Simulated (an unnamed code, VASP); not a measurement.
## Cross-check of Al4P4C27 (AlP(110)/C(100) interface) between VASP and the unnamed code

Aim: how closely do two programs agree when they are given the same cell, functional and k mesh? Of the first pair: The structure shown is the start of the unnamed-code relaxation below; VASP solves that cell, so the two are compared at the walk's first step.

Main program and level: unnamed code; plane waves, with VASP 6.6.1 beside it; revPBE.

## (1) The starting structure

The cell holds 210 atoms: 24 Al, 24 P and 162 C. Cell: a = 12.836 Å, b = 13.482 Å, c = 22.293 Å, α = 90.0°, β = 90.0°, γ = 100.3°. Zinc-blende AlP(110), 3 repeat layers, 8 surface cells, strained +0.19 and +0.75 %; diamond-structure C(100), 3 layers, 27 cells, -0.19 and -0.74 %; outer planes 1.97 A apart above; (so at first; earlier steps may have moved the atoms), displaced by a Gaussian of 0.02 A. Vacuum lies along c.

## (2) the unnamed code: relaxation, revPBE

The unnamed code runs on its default PAW (the set named soft_2) files.

The two programs are compared at the cell with which this relaxation starts, whose forces are those of its first step.

File input.yaml:

```yaml
crystal:
  lattice:
    - [12.8364, 0.0, 0.0]
    - [-2.40095, 13.26659, 0.0]
    - [0.0, 0.0, 22.29349]
  atoms:
    - { symbol: Al, position: [0.00088, 5.0e-05, 0.26899] }
    - { symbol: P, position: [0.06172, 0.34261, 0.2703] }
    - { symbol: Al, position: [0.99935, 0.25206, 0.35543] }
    - { symbol: P, position: [0.05993, 0.09299, 0.35522] }
    - { symbol: Al, position: [0.00017, 0.00144, 0.44243] }
    - { symbol: P, position: [0.06417, 0.34734, 0.44096] }
    - { symbol: Al, position: [0.00113, 0.50095, 0.26793] }
    - { symbol: P, position: [0.06494, 0.84303, 0.26851] }
    - { symbol: Al, position: [0.00153, 0.75274, 0.35564] }
    - { symbol: P, position: [0.06352, 0.59684, 0.35393] }
    - { symbol: Al, position: [0.00301, 0.49945, 0.44259] }
    - { symbol: P, position: [0.06182, 0.84379, 0.44158] }
    - { symbol: Al, position: [0.24982, 0.37589, 0.26794] }
    - { symbol: P, position: [0.3132, 0.71917, 0.26942] }
    - { symbol: Al, position: [0.25281, 0.62376, 0.3554] }
    - { symbol: P, position: [0.31407, 0.47163, 0.35696] }
    - { symbol: Al, position: [0.2527, 0.37554, 0.44133] }
    - { symbol: P, position: [0.31426, 0.71774, 0.44137] }
    - { symbol: Al, position: [0.24944, 0.87685, 0.26857] }
    - { symbol: P, position: [0.31172, 0.21711, 0.26836] }
    - { symbol: Al, position: [0.25, 0.12511, 0.35476] }
    - { symbol: P, position: [0.31136, 0.96908, 0.35649] }
    - { symbol: Al, position: [0.25204, 0.87626, 0.44277] }
    - { symbol: P, position: [0.31545, 0.22158, 0.44324] }
    - { symbol: Al, position: [0.50502, 0.25345, 0.26811] }
    - { symbol: P, position: [0.56193, 0.59416, 0.26819] }
    - { symbol: Al, position: [0.50072, 0.50082, 0.35617] }
    - { symbol: P, position: [0.56372, 0.34576, 0.35692] }
    - { symbol: Al, position: [0.50095, 0.25222, 0.44075] }
    - { symbol: P, position: [0.56306, 0.59459, 0.44083] }
[... 174 atom lines left out ...]
    - { symbol: C, position: [0.15674, 0.26552, 0.52902] }
    - { symbol: C, position: [0.98922, 0.10159, 0.57052] }
    - { symbol: C, position: [0.0276, 0.19145, 0.61151] }
    - { symbol: C, position: [0.11843, 0.17003, 0.65144] }
    - { symbol: C, position: [0.08295, 0.07975, 0.69043] }
    - { symbol: C, position: [0.06575, 0.282, 0.73017] }
kpoints:
  mp_grid: { grid: [1, 1, 1] }
hamiltonian:
  xc: revpbe
scf:
  occupations: { method: fermi_dirac, width: 0.05 }
output:
  forces: true
relax:
  f_tol: 0.03
  max_steps: 91
```

Started as:

```sh
> dft run input.yaml --threads 4 --pin off --max-ram 8192MiB --backend cpu --events-out ev --progress --plain --runs-dir out
```

Numbers of over 12 decimals in the logs are rounded to 6 here.

The program printed:

```text
Engine: dft, x86_64-unknown-linux-gnu
Pseudopotentials: kind: paw
Pseudopotential: Al, paw, valence charge 3, recommended cutoff 420 eV (normal), Al.paw
Pseudopotential: P, paw, valence charge 5, recommended cutoff 420 eV (normal), P.paw
Pseudopotential: C, paw, valence charge 4, recommended cutoff 420 eV (normal), C.paw
Functional definition: revPBE
  parameter kappa = 1.245
  parameter beta = 0.066725
  exchange = pbe_x(kappa = kappa, mu = beta*pi^2/3)
  correlation = pbe_c(beta = beta)
Crystal: 210 atoms, lattice volume = 3796.476 Å³
Basis set: ecut = 420 eV, 74269 PW (Γ), exchange–correlation on 180×192×300 points (8 copies of the dense FFT grid, shifted against one another)
Bands: 630, of which v1, the nominal top of the filled ones, is band 420 counted from 1 (419 counted from 0)
Symmetry: 1 space group operations
Space group: P1 (ITA 1), of the structure as read, at distance tolerance 1.6e-4 Å
k-points: 1
Non-local potential: Al, projectors of the file, l = 0: 2, l = 1: 2, l = 2: 1
Non-local potential: P, projectors of the file, l = 0: 2, l = 1: 2, l = 2: 2
Non-local potential: C, projectors of the file, l = 0: 2, l = 1: 2, l = 2: 1
PAW form: soft (Blöchl's): semilocal exchange-correlation on the pseudo side does not see the compensation charge
PAW frozen core: Al, regenerated for the run's functional, and the local potential with it (the file was generated under x = pbe(κ = 0.804, μ = 0.219515), c = pbe(β = 0.066725))
PAW frozen core: P, regenerated for the run's functional, and the local potential with it (the file was generated under x = pbe(κ = 0.804, μ = 0.219515), c = pbe(β = 0.066725))
PAW frozen core: C, regenerated for the run's functional, and the local potential with it (the file was generated under x = pbe(κ = 0.804, μ = 0.219515), c = pbe(β = 0.066725))
PAW one-centre angular grid: Al, 110 points (default); XC on 64 Gauss nodes
PAW one-centre angular grid: P, 110 points (default); XC on 64 Gauss nodes
PAW one-centre angular grid: C, 110 points (default); XC on 64 Gauss nodes
Initial density: superposition of atomic densities (neutral atoms: chi_scale 0, normalization atom), corrected by the library's trained network
Initial wavefunctions: pseudopotential atomic-orbital guess
Functional: x = revpbe(κ = 1.245, μ = 0.219515), c = pbe(β = 0.066725)
SCF iter   1: F=—  HF=-71778.110903 eV  |F-HF|=—  |Δ(HF+E_count)|=         —  Δρ=2.30e-2  dr2=3.19e2  ethr=1.77e-3  ⟨swp⟩=7.0  Hψ=3266  notcnv=0  defer=155
preconditioner: auto → LDOS  [metal: Δε(μ)=0.017 eV  Ē_g=12.358 eV  σ=0.050 eV  W_gap=0.08  n_scr=618 (ndim 8)  ℏωp=17.5 eV  f_vac=0.396  D(μ)=69.72/eV (n_scr^D=384)  β→1.0]
SCF iter   2: F=—  HF=-71770.826332 eV  |F-HF|=—  |Δ(HF+E_count)|=    7.28e0  Δρ=7.36e-3  dr2=8.43e0  ethr=1.77e-3  ⟨swp⟩=3.0  Hψ=1042  notcnv=0  defer=178
SCF iter   3: F=—  HF=-71770.520709 eV  |F-HF|=—  |Δ(HF+E_count)|=   3.06e-1  Δρ=3.99e-3  dr2=1.69e0  ethr=1.00e-3  ⟨swp⟩=2.0  Hψ=770  notcnv=0  defer=178
SCF iter   4: F=—  HF=-71770.290132 eV  |F-HF|=—  |Δ(HF+E_count)|=   2.31e-1  Δρ=1.54e-3  dr2=3.05e-1  ethr=2.01e-4  ⟨swp⟩=3.0  Hψ=1057  notcnv=0  defer=173
SCF iter   5: F=—  HF=-71770.247059 eV  |F-HF|=—  |Δ(HF+E_count)|=   4.31e-2  Δρ=7.22e-4  dr2=7.50e-2  ethr=3.63e-5  ⟨swp⟩=3.0  Hψ=896  notcnv=0  defer=173
SCF iter   6: F=—  HF=-71770.240206 eV  |F-HF|=—  |Δ(HF+E_count)|=   6.85e-3  Δρ=3.50e-4  dr2=1.17e-2  ethr=8.93e-6  ⟨swp⟩=3.0  Hψ=895  notcnv=0  defer=173
SCF iter   7: F=—  HF=-71770.238310 eV  |F-HF|=—  |Δ(HF+E_count)|=   1.90e-3  Δρ=1.44e-4  dr2=1.81e-3  ethr=1.39e-6  ⟨swp⟩=2.0  Hψ=698  notcnv=0  defer=173
SCF iter   8: F=—  HF=-71770.238395 eV  |F-HF|=—  |Δ(HF+E_count)|=   8.50e-5  Δρ=6.72e-5  dr2=3.76e-4  ethr=2.16e-7  ⟨swp⟩=2.0  Hψ=877  notcnv=0  defer=173
SCF iter   9: F=—  HF=-71770.238414 eV  |F-HF|=—  |Δ(HF+E_count)|=   1.92e-5  Δρ=3.48e-5  dr2=1.12e-4  ethr=4.47e-8  ⟨swp⟩=2.0  Hψ=752  notcnv=0  defer=173
SCF iter  10: F=—  HF=-71770.238412 eV  |F-HF|=—  |Δ(HF+E_count)|=   2.05e-6  Δρ=1.76e-5  dr2=2.40e-5  ethr=1.33e-8  ⟨swp⟩=3.0  Hψ=687  notcnv=0  defer=173
SCF iter  11: F=-71770.238416 eV  HF=-71770.238417 eV  |F-HF|=1.77e-6  |Δ(HF+E_count)|=   4.90e-6  Δρ=9.43e-6  dr2=6.60e-6  ethr=2.68e-9  ⟨swp⟩=4.0  Hψ=1528  notcnv=0
SCF 1 converged in 11 iterations: F = -71770.238416 eV  dr2 = 6.60e-6
  greatest PAW one-centre occupation: 0.795 electrons in one spin orbital (limit 2), on the P atom at site 35 (counted from 0), in its partial waves of l = 0
relax step   1: F+E_penalty+E_count = -71770.23841556 eV  Δ(F+E_penalty+E_count) = +0.000e0 eV  max|allowed force component| = 4.320e0 eV/Å  Δτ_max = 0.0000 Å  (11 SCF iters, dr2 threshold 2.25e-5 eV, accepted)
Initial density: handed on by an earlier stage of this run
Initial wavefunctions: those handed on with the density
[...]
- { symbol: C, position: [0.623768, 0.176769, 0.558945] }
    - { symbol: C, position: [0.659677, 0.267517, 0.602796] }
    - { symbol: C, position: [0.751111, 0.246822, 0.649119] }
    - { symbol: C, position: [0.712154, 0.148485, 0.685027] }
    - { symbol: C, position: [0.711432, 0.395361, 0.719435] }
    - { symbol: C, position: [0.724358, 0.173152, 0.522755] }
    - { symbol: C, position: [0.542543, 0.979498, 0.568709] }
    - { symbol: C, position: [0.583405, 0.080719, 0.600128] }
    - { symbol: C, position: [0.677668, 0.061688, 0.637597] }
    - { symbol: C, position: [0.642259, 0.977773, 0.688543] }
    - { symbol: C, position: [0.605897, 0.136403, 0.715351] }
    - { symbol: C, position: [0.625160, 0.939556, 0.530842] }
    - { symbol: C, position: [0.474634, 0.810935, 0.567960] }
    - { symbol: C, position: [0.507945, 0.896143, 0.615755] }
    - { symbol: C, position: [0.601052, 0.877059, 0.655508] }
    - { symbol: C, position: [0.562781, 0.777818, 0.690825] }
    - { symbol: C, position: [0.564276, 1.035003, 0.717881] }
    - { symbol: C, position: [0.575625, 0.818932, 0.529126] }
    - { symbol: C, position: [0.399023, 0.613454, 0.566236] }
    - { symbol: C, position: [0.437558, 0.711125, 0.601147] }
    - { symbol: C, position: [0.529238, 0.691679, 0.641151] }
    - { symbol: C, position: [0.494799, 0.605873, 0.690900] }
    - { symbol: C, position: [0.455762, 0.761755, 0.720779] }
    - { symbol: C, position: [0.670234, 0.536156, 0.530097] }
[...]
- { symbol: C, position: [0.160072, 0.263061, 0.687397] }
    - { symbol: C, position: [0.134770, 0.448513, 0.727878] }
    - { symbol: C, position: [0.137711, 0.229400, 0.527773] }
    - { symbol: C, position: [0.995186, 0.103547, 0.569276] }
    - { symbol: C, position: [0.028969, 0.188733, 0.613204] }
    - { symbol: C, position: [0.129450, 0.170577, 0.647063] }
    - { symbol: C, position: [0.089292, 0.081084, 0.691864] }
    - { symbol: C, position: [0.051626, 0.242050, 0.719279] }
```

Elapsed: 19 min, on 4 threads of Intel Xeon 6975P-C (Granite Rapids), shared host; peak memory 5.6 GiB.

Reading the cycles: dr2 is the Hartree energy of the density residual (eV), the measure of convergence; HF is the Harris–Foulkes estimate of the energy, which meets the free energy F at convergence.

## (3) VASP: single point, revPBE, start cell, pair 1

The same cell, functional, mesh and smearing now go to VASP, with its own data sets.

Lines of VASP's logs that name or quote its potential files are left out.

File INCAR:

```
SYSTEM = Al4P4C27
PREC = Accurate
ENCUT = 520
EDIFF = 1E-06
NELM = 120
ISMEAR = -1
SIGMA = 0.05
LREAL = Auto
ALGO = Normal
GGA = RE
NBANDS = 576
LORBIT = 11
LWAVE = .FALSE.
LCHARG = .FALSE.
ISIF = 2
LASPH = .TRUE.
GGA_COMPAT = .FALSE.
EFERMI = MIDGAP
NCORE = 4
```

File POSCAR:

```
Al4P4C27
1.0
   12.8364000000      0.0000000000      0.0000000000
   -2.4009500000     13.2665900000      0.0000000000
    0.0000000000      0.0000000000     22.2934900000
Al P C
24 24 162
Direct
    0.0008823879      0.0000527641      0.2689888393
    0.9993524414      0.2520617581      0.3554311146
    0.0001680116      0.0014397068      0.4424296061
    0.0011261894      0.5009501311      0.2679302343
    0.0015263141      0.7527405309      0.3556419385
    0.0030113405      0.4994501225      0.4425910883
    0.2498205871      0.3758916195      0.2679392056
    0.2528140546      0.6237623986      0.3553997153
    0.2526990738      0.3755373461      0.4413306306
    0.2494368592      0.8768492883      0.2685716772
    0.2499989029      0.1251112758      0.3547582725
    0.2520379294      0.8762613452      0.4427705128
    0.5050183586      0.2534487008      0.2681096589
    0.5007204945      0.5008219897      0.3561712410
    0.5009479083      0.2522200505      0.4407519863
    0.4990772850      0.7511425317      0.2700115594
    0.4993883801      0.0013115654      0.3551305785
    0.5012002005      0.7514968051      0.4416805085
    0.7511400704      0.1248399174      0.2686883032
    0.7500580632      0.3780775618      0.3563282375
    0.7483094991      0.1246590118      0.4406084467
    0.7542993149      0.6227900312      0.2707292577
    0.7518864242      0.8762010434      0.3544487651
    0.7500905303      0.6259031145      0.4418105913
    0.0617225671      0.3426125327      0.2702986388
    0.0599289164      0.0929929997      0.3552202908
    0.0641724182      0.3473386907      0.4409583246
    0.0649377426      0.8430274848      0.2685088786
    0.0635207132      0.5968376199      0.3539284338
    0.0618159849      0.8437887958      0.4415818250
[... 174 atom lines left out ...]
    0.1567411505      0.2655166098      0.5290199067
    0.9892197998      0.1015935519      0.5705208112
    0.0275983867      0.1914508551      0.6115103557
    0.1184311970      0.1700286208      0.6514412952
    0.0829495694      0.0797492046      0.6904302556
    0.0657483261      0.2820016297      0.7301683137
```

File KPOINTS:

```
Automatic mesh
0
Gamma
1 1 1
0 0 0
```

The projector-augmented-wave data sets are Al, P and C (PBE family, release 64).

Started as:

```sh
> mpirun -np 16 vasp_gam
```

The program printed:

```text
[banner, memory and clock lines left out]
running   16 mpi-ranks, on    1 nodes
[...]
|                                                                             |
|               ----> ADVICE to this user running VASP <----                  |
|                                                                             |
|     You enforced a specific xc type in the INCAR file but a different       |
|     [... a line on the potential file left out ...]
|     I HOPE YOU KNOW WHAT YOU ARE DOING!                                     |
|                                                                             |

 LDA part: xc-table for (Slater+PW92), standard interpolation
 POSCAR, INCAR and KPOINTS ok, starting setup
[...]
entering main loop
       N       E                     dE             d eps       ncg     rms          rms(c)
DAV:   1     0.706106711713E+04    0.70611E+04   -0.41193E+05  1168   0.132E+03
DAV:   2    -0.645940728651E+03   -0.77070E+04   -0.72845E+04  1520   0.302E+02
DAV:   3    -0.149418074719E+04   -0.84824E+03   -0.82457E+03  1400   0.103E+02
DAV:   4    -0.153020478020E+04   -0.36024E+02   -0.35734E+02  1472   0.230E+01
[...]
DAV:  37    -0.146568440252E+04   -0.34927E-05   -0.25013E-07   864   0.308E-04    0.408E-04
DAV:  38    -0.146568440404E+04   -0.15270E-05   -0.14636E-07   872   0.239E-04    0.290E-04
DAV:  39    -0.146568440456E+04   -0.51427E-06   -0.56985E-08   824   0.182E-04
   1 F= -.14656844E+04 E0= -.14655043E+04  d E =-.360241E+00
```

Parts of OUTCAR (step 3):

```text
  FREE ENERGIE OF THE ION-ELECTRON SYSTEM (eV)
  ---------------------------------------------------
  free  energy   TOTEN  =     -1465.6844045570 eV

  energy  without entropy=    -1465.3241639693  energy(sigma->0) =    -1465.50428426
```

## (4) Side by side

Known differences besides the potentials themselves: the cutoff is 420 eV in the unnamed code and 520 eV in VASP (PREC = Accurate, projectors in real space); the unnamed code makes its cores anew for this functional, VASP keeps those of its PBE data sets. Total energies have different zeros and are not compared.

Forces on 10 of the 210 atoms, those with the largest forces and the largest differences (eV/Å; atoms numbered as in POSCAR):

```tsv
atom	unnamed code x, y, z	VASP x, y, z
C80	-0.382, 2.132, -3.616	-0.380, 2.144, -3.625
C83	1.135, 0.663, 3.629	1.146, 0.672, 3.631
C85	-0.998, -0.399, 0.046	-1.002, -0.391, -0.014
C122	-0.955, 0.717, -3.913	-0.950, 0.711, -3.916
C155	-0.190, -1.597, 3.532	-0.187, -1.617, 3.531
C157	2.628, -0.835, 1.200	2.642, -0.842, 1.150
C169	0.456, -0.018, -0.085	0.469, -0.027, -0.146
C170	-0.407, -0.985, -4.031	-0.419, -0.986, -4.043
C176	-0.269, 1.588, -4.320	-0.266, 1.596, -4.326
C197	-1.559, -1.680, 3.060	-1.571, -1.685, 3.069
```

The forces differ by 13 meV/Å r.m.s., which is 1.1 % of the r.m.s. force of 1.213 eV/Å (both taken over all components). Where the cell holds vacuum, a pressure given here is an average over it and none of the material.

## (5) the unnamed code: relaxation, revPBE

This run makes the geometry at which the two programs are then compared.

The structure compared here is the end of the unnamed-code relaxation.

This is the run of step 2 again, met here at its other cell.

## (6) VASP: single point, revPBE, relaxed atoms in a fixed cell, pair 2

The same cell, functional, mesh and smearing now go to VASP, with its own data sets.

INCAR is that of step 3.

File POSCAR:

```
Al4P4C27
1.0
   12.8364000000      0.0000000000      0.0000000000
   -2.4009500000     13.2665900000      0.0000000000
    0.0000000000      0.0000000000     22.2934900000
Al P C
24 24 162
Direct
    0.9736700000      0.9658300000      0.3040400000
    0.9922800000      0.2464500000      0.3567300000
    0.9805600000      0.0714100000      0.4604900000
    0.9892800000      0.4886400000      0.3021900000
    0.9798200000      0.7473500000      0.3742900000
    0.0292300000      0.4664400000      0.4520900000
    0.2282400000      0.3583500000      0.3027900000
    0.2520800000      0.6462500000      0.3699000000
    0.3165700000      0.4149400000      0.4617100000
    0.2120500000      0.8448100000      0.3000400000
    0.2525900000      0.1392800000      0.3602500000
    0.2157700000      0.9418400000      0.4507900000
    0.4854500000      0.2375900000      0.3043100000
    0.4971300000      0.5121700000      0.3549600000
    0.5438800000      0.3169100000      0.4625000000
    0.4780400000      0.7311200000      0.3001900000
    0.4889300000      0.0145900000      0.3625900000
    0.5179400000      0.7690400000      0.4494400000
    0.7328200000      0.1042100000      0.3081600000
    0.7665200000      0.3827800000      0.3597100000
    0.6775800000      0.0521600000      0.4675600000
    0.7263100000      0.5952100000      0.2983700000
    0.7477000000      0.8673000000      0.3599000000
    0.7090200000      0.6520600000      0.4683900000
    0.0551100000      0.3467100000      0.2721300000
    0.0637800000      0.0979500000      0.3619700000
    0.0579400000      0.2959700000      0.4615800000
    0.0334900000      0.8177800000      0.2781900000
    0.0641100000      0.5995400000      0.3789900000
    0.0301500000      0.8852100000      0.4454900000
[... 174 atom lines left out ...]
    0.1377100000      0.2294000000      0.5277700000
    0.9951900000      0.1035500000      0.5692800000
    0.0289700000      0.1887300000      0.6132000000
    0.1294500000      0.1705800000      0.6470600000
    0.0892900000      0.0810800000      0.6918600000
    0.0516300000      0.2420500000      0.7192800000
```

KPOINTS is that of step 3.

Started as:

```sh
> mpirun -np 16 vasp_gam
```

The program printed:

```text
[banner, memory and clock lines left out]
running   16 mpi-ranks, on    1 nodes
[...]
[... a notice as in an earlier step ...]

 LDA part: xc-table for (Slater+PW92), standard interpolation
 POSCAR, INCAR and KPOINTS ok, starting setup
[...]
entering main loop
       N       E                     dE             d eps       ncg     rms          rms(c)
DAV:   1     0.729387034387E+04    0.72939E+04   -0.41492E+05  1176   0.132E+03
DAV:   2    -0.721900580538E+03   -0.80158E+04   -0.76177E+04  1528   0.308E+02
DAV:   3    -0.157755675946E+04   -0.85566E+03   -0.84038E+03  1416   0.104E+02
DAV:   4    -0.161184176543E+04   -0.34285E+02   -0.34053E+02  1520   0.225E+01
[...]
DAV:  31    -0.153813169657E+04   -0.10795E-05   -0.88384E-08   920   0.229E-04    0.152E-04
DAV:  32    -0.153813169765E+04   -0.10778E-05   -0.97794E-08   904   0.188E-04    0.864E-05
DAV:  33    -0.153813169799E+04   -0.34665E-06   -0.42601E-08   912   0.137E-04
   1 F= -.15381317E+04 E0= -.15380996E+04  d E =-.642415E-01
```

OUTCAR, selected parts (step 6):

```text
  FREE ENERGIE OF THE ION-ELECTRON SYSTEM (eV)
  ---------------------------------------------------
  free  energy   TOTEN  =     -1538.1316979927 eV

  energy  without entropy=    -1538.0674564779  energy(sigma->0) =    -1538.09957724

[... 2 further parts left out ...]
[key lines of the parts left out:]
E-fermi :   1.3546
```

## (7) Differences

The two programs side by side:

```tsv
quantity	unnamed code	VASP	difference
gap on the k mesh (eV)	0.239	0.240	-0.001
```

The largest component of a force difference here is 95 meV/Å. A gap on the mesh is an upper bound, since the band edges may lie between its points. Where the cell holds vacuum, a pressure given here is an average over it and none of the material.

## (8) Results

| Property | Result |
| --- | --- |
| r.m.s. force difference (single point, revPBE, start cell, pair 1) | 1.1 % of the r.m.s. force |
| r.m.s. force difference (single point, revPBE, relaxed atoms in a fixed cell, pair 2) | 20 meV/Å |

**Reading.** The r.m.s. force difference is 20 meV/Å (single point, revPBE, relaxed atoms in a fixed cell, pair 2), beyond the 12 meV/Å picked in this series as the mark of a large difference. What causes the difference of the single point, revPBE, relaxed atoms in a fixed cell, pair 2 pair stays open here. Such differences can come from data sets, numerical settings and the points named under the comparisons, not from the functional's error against experiment.

[Lines on the potential files, build, host, timing and source positions are cut from VASP's logs without a mark.]

[Logs are printed without paths, hosts, clocks, repeated set-up lines and the standing remarks that a program may print on its own settings, such as how far it seeks lower states.]

[Hosts, paths, dates, database ids (printed as entryN), source tags and the programs' standing remarks are cut or masked in the printed files.]

[VASP runs that did not converge can be left out without a line of their own.]
